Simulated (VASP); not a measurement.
Consider the following.

```xyz
3
Lattice="0.0000 2.1365 2.1365 2.1365 0.0000 2.1365 2.1365 2.1365 0.0000" Properties=species:S:1:pos:R:3 pbc="T T T"
Be     1.0683     1.0683     1.0683
Be     3.2048     3.2048     3.2048
C      4.2730     4.2730     4.2730
```

The numbers are results of AM05 GGA, VASP's PBE PAW potentials (set 64) (plane waves; VASP 6.6.1), not measurements. Run with 520 eV cut-off, 9×9×9 Γ-centred mesh, Gaussian smearing of 0.050 eV, potentials Be C.

**Question.** Give the stress tensor in GPa (positive for a compressed cell).

**Answer.** 
```
6.34  0.00  0.00
0.00  6.34  0.00
0.00  0.00  6.34
```
The pressure is its mean diagonal, 6.34 GPa.

The compound is Be2C in the antifluorite structure. This cell is one point of a volume scan, at 0.97 of the reference volume.
